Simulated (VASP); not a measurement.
## Si48H16CF4: single point with HSE06+D3(BJ)

Si48H16CF4, a slab with vacuum:

```
Si H C F
1.0
     7.68059    7.68059    0.00000
    -7.68059    7.68059    0.00000
     0.00000    0.00000   23.42765
Si H C F
48 16 1 4
Direct
  0.68644 0.31381 0.40937
  0.81460 0.68128 0.41008
  0.04865 0.95155 0.42764
  0.31879 0.18555 0.41001
  0.96296 0.53891 0.43961
  0.20541 0.79473 0.42576
  0.46125 0.03735 0.43938
  0.54049 0.45962 0.43926
  0.87526 0.39038 0.37728
  0.88186 0.87167 0.37559
  0.12843 0.11822 0.37554
  0.38804 0.37672 0.37808
  0.11312 0.62813 0.37789
  0.37209 0.88685 0.37788
  0.60982 0.12504 0.37714
  0.62346 0.61205 0.37809
  0.99859 0.25254 0.32367
  0.00354 0.74973 0.31270
  0.25032 0.99640 0.31271
  0.49841 0.25080 0.31253
  0.24903 0.50077 0.32514
  0.49937 0.75097 0.32510
  0.74759 0.00147 0.32365
  0.74934 0.50155 0.31257
  0.87297 0.12711 0.26448
  0.87665 0.62542 0.25711
  0.12391 0.87607 0.25581
  0.37458 0.12336 0.25712
  0.12639 0.37469 0.26440
  0.37313 0.62690 0.26516
  0.62540 0.87367 0.26439
  0.62242 0.37767 0.25668
  0.75027 0.24975 0.20268
  0.74867 0.75160 0.20263
  0.99596 0.00407 0.20263
  0.24839 0.25134 0.20263
  0.00299 0.49753 0.20276
  0.25153 0.74847 0.20231
  0.50247 0.99703 0.20277
  0.49543 0.50459 0.20268
  0.87500 0.37500 0.14551
  0.87500 0.87500 0.14551
  0.12500 0.12500 0.14551
  0.37500 0.37500 0.14551
  0.12500 0.62500 0.14551
  0.37500 0.87500 0.14551
  0.62500 0.12500 0.14551
  0.62500 0.62500 0.14551
  0.95163 0.29837 0.10671
  0.79837 0.45163 0.10671
  0.95163 0.79837 0.10671
  0.79837 0.95163 0.10671
  0.20163 0.04837 0.10671
  0.04837 0.20163 0.10671
  0.45163 0.29837 0.10671
  0.29837 0.45163 0.10671
  0.20163 0.54837 0.10671
  0.04837 0.70163 0.10671
  0.45163 0.79837 0.10671
  0.29837 0.95163 0.10671
  0.70163 0.04837 0.10671
  0.54837 0.20163 0.10671
  0.70163 0.54837 0.10671
  0.54837 0.70163 0.10671
  0.24421 0.75490 0.50533
  0.32774 0.65974 0.50908
  0.29490 0.85229 0.53432
  0.14253 0.71888 0.53580
  0.00956 0.99088 0.49249
```

The cell was built by a generator and needn't be a form met in nature.

```
Program                            : VASP 6.6.1
Task                               : single point
Functional                         : HSE06
Dispersion                         : D3(BJ)
Potentials or basis                : VASP PAW PBE potentials, release 64 (Si, H, C, F)
Cutoff                             : 400 eV
k mesh                             : 1 × 1 × 1
Occupations                        : gaussian, width 0.05 eV
Spin                               : no spin polarisation
Grid for exact exchange (PRECFOCK) : Fast
Screening parameter                : 0.2 1/A
Further INCAR settings             : LREAL = Auto; ALGO = Damped; EDIFF = 1e-06; NBANDS = 160; ISYM = 0
```

```json
{
 "Largest force": "0.897 eV/Å",
 "Band gap on the k mesh": "1.03 eV, direct",
 "Dispersion energy per atom": "-0.210 eV"
}
```

Forces on the atoms (eV/Å):
```
Si  -0.027  0.000 -0.049
Si   0.020 -0.007 -0.024
Si  -0.180  0.001  0.442
Si   0.021  0.009 -0.024
Si  -0.099 -0.008 -0.145
Si   0.034 -0.001  0.125
Si  -0.099  0.010 -0.142
Si   0.116  0.001 -0.114
Si  -0.070 -0.058 -0.043
Si   0.085  0.004 -0.044
Si   0.085 -0.002 -0.044
Si   0.091 -0.041 -0.056
Si  -0.065  0.028 -0.039
Si  -0.066 -0.027 -0.038
Si  -0.071  0.059 -0.040
Si   0.092  0.042 -0.056
Si   0.006  0.004 -0.022
Si   0.011  0.015 -0.013
Si   0.011 -0.015 -0.013
Si   0.009  0.013 -0.035
Si   0.003 -0.003 -0.032
Si   0.003  0.004 -0.031
Si   0.005 -0.002 -0.023
Si   0.008 -0.010 -0.034
Si   0.001  0.001 -0.012
Si   0.007 -0.010 -0.012
Si  -0.001  0.002 -0.009
Si   0.007  0.011 -0.012
Si   0.003  0.013 -0.008
Si   0.003  0.001 -0.008
Si   0.003 -0.011 -0.008
Si   0.003  0.000 -0.016
Si  -0.013  0.001  0.031
Si   0.017  0.002  0.033
Si   0.039  0.001  0.022
Si   0.017 -0.001  0.033
Si  -0.024  0.001  0.027
Si  -0.019  0.001  0.041
Si  -0.024  0.000  0.027
Si   0.043  0.001  0.034
Si   0.270  0.027 -0.167
Si  -0.360 -0.008 -0.221
Si  -0.361  0.011 -0.222
Si  -0.330 -0.006 -0.188
Si   0.321  0.006 -0.249
Si   0.320 -0.004 -0.248
Si   0.269 -0.024 -0.167
Si  -0.333  0.008 -0.191
H   -0.549 -0.018  0.143
H    0.530  0.023  0.223
H   -0.524  0.031  0.239
H    0.558 -0.021  0.124
H   -0.524 -0.029  0.240
H    0.558  0.022  0.124
H   -0.524  0.033  0.236
H    0.563 -0.043  0.133
H   -0.563  0.010  0.129
H    0.531 -0.013  0.222
H   -0.563 -0.009  0.129
H    0.531  0.015  0.222
H   -0.549  0.020  0.143
H    0.530 -0.021  0.223
H   -0.524 -0.032  0.237
H    0.564  0.045  0.132
C    0.218 -0.006  0.540
F   -0.891  0.075 -0.033
F    0.226 -0.774 -0.395
F    0.355  0.651 -0.413
F    0.261 -0.001 -0.613
```

Levels at points of the mesh, in eV from the valence-band top:
| k point | band 117 | band 118 | band 119 | band 120 | band 121 | band 122 | band 123 | band 124 |
| --- | --- | --- | --- | --- | --- | --- | --- | --- |
| (0.00, 0.00, 0.00) | -0.40 | -0.39 | -0.07 | 0.00 | 1.03 | 1.69 | 1.78 | 1.87 |

Wall time 6.8 min on 8 MPI ranks on AMD EPYC 9R45 (Zen 5) (shared host), peak memory 0.5 GiB a rank.

Caveat: the PAW data sets were made with another functional, which shifts forces and pressure a little.
